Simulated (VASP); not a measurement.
```
CrO2
1.0
    4.30249     0.00000     0.00000
    0.00000     4.30249     0.00000
    0.00000     0.00000     2.83504
Cr O
2 4
Cartesian
  0.00000   0.00000   0.00000
  2.15124   2.15124   1.41752
  1.30013   1.30013   0.00000
  3.45138   0.85111   1.41752
  0.85111   3.45138   1.41752
  3.00236   3.00236   0.00000
```
Starting moments (μB, in the order of the record's atoms Cr Cr O O O O): 2.0 2.0 0.0 0.0 0.0 0.0.

All values below come from LDA (Ceperley-Alder, Perdew-Zunger), VASP's LDA PAW potentials (set 64) (plane waves; VASP). Settings: 620 eV cut-off, 7×7×11 Γ-centred mesh, first-order Methfessel-Paxton smearing of 0.10 eV, potentials Cr_pv O.

Energy and stress use the plane-wave basis of the starting cell. The moments were started parallel, and other spin orders were not tried in this run.

The ions, cell shape and volume at an external pressure of 20.0 GPa are relaxed. Give the cell that the relaxation ends in.

```
CrO2
1.0
    4.25818     0.00000     0.00000
    0.00000     4.25818     0.00000
    0.00000     0.00000     2.81329
Cr O
2 4
Direct
  0.00000   0.00000   0.00000
  0.50000   0.50000   0.50000
  0.30178   0.30178   0.00000
  0.80178   0.19822   0.50000
  0.19822   0.80178   0.50000
  0.69822   0.69822   0.00000
```
Space group P4_2/mnm (136), at a tolerance of 0.03 Å. The cell ends with 3.99 μB, on the sites 1.95 1.95 -0.01 -0.01 -0.01 -0.01 μB.

How do energy and volume change from the first to the last step?

The energy (σ→0) changes by +22.8 meV/atom and the volume by -2.8 %, in 6 ionic steps.

```
step  E(σ→0) (eV)  max force (eV/Å)  pressure (GPa)  volume (Å³)
----  -----------  ----------------  --------------  -----------
1        -55.6284             0.016           10.02        52.48
2        -55.0042             0.281           41.44        48.45
3        -55.4976             0.081           19.79        51.07
4        -55.4941             0.083           20.02        51.04
5        -55.4901             0.042           20.06        51.00
6        -55.4913             0.015           20.02        51.01
```

The compound is CrO2 in the rutile structure. This run relaxes it under an external pressure of 20 GPa. Symmetry was kept, so distortions that lower it aren't found.
